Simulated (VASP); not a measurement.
Here is a VASP 6.6.1 calculation.

Contents of INCAR:

```
SYSTEM = ScPd
PREC = Accurate ; ENCUT = 520
EDIFF = 1E-6 ; ISMEAR = -1
SIGMA = 0.05 ; LREAL = .FALSE.
LASPH = .TRUE. ; NELM = 80
ALGO = Normal ; ISIF = 2
LWAVE = .FALSE. ; LCHARG = .FALSE.
GGA = PS ; NBANDS = 18
```

Contents of KPOINTS:

```
Automatic mesh
0
G
  11 11 11
  0 0 0
```

Contents of POSCAR:

```
ScPd
1.0
    2.9828034531      0.0000000000      0.0000000000
    0.0000000000      2.9828034531      0.0000000000
    0.0000000000      0.0000000000      2.9828034531
Sc Pd
1 1
Direct
    0.5000000000      0.5000000000      0.5000000000
    0.0000000000      0.0000000000      0.0000000000
```

Potentials or basis: VASP PAW PBE potentials, release 64 (Sc_sv, Pd).

The run is started by

```bash
$ cat potpaw_PBE.64/Sc_sv/POTCAR potpaw_PBE.64/Pd/POTCAR > POTCAR
$ mpirun -np 1 vasp_std > vasp.out
```

Task: What does it give for the band gap on the k mesh?

Result: Zero (an odd number of electrons rules out a gap without spin polarisation).

Task: Predict the pressure.

Result: 60.4 GPa.

Caveat: the cell stands under pressure; the PAW data sets were made with another functional, which shifts forces and pressure a little.

The PBEsol single point behind this (2 atoms in its input) took 20 s on one MPI rank of Intel Xeon 8259CL. The host was shared with other jobs.
